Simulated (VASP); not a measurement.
These are PBE GGA, VASP's PBE PAW potentials (set 64) (plane waves; VASP) values and carry that method's errors.

Gaps are without spin-orbit coupling.

**Question.** Order these crystals by band gap, smallest first (BeO and BaSnO3 are relaxed; LaAlO3 is held at a = 3.81 Å and LiI at a = 6.02 Å): BeO, P6_3mc (186); LaAlO3, Pm-3m (221); LiI, Fm-3m (225); BaSnO3, Pm-3m (221).

**Answer.** BaSnO3, Pm-3m (221) (0.33 eV), LaAlO3, Pm-3m (221) (3.49 eV), LiI, Fm-3m (225) (4.25 eV), BeO, P6_3mc (186) (7.43 eV)
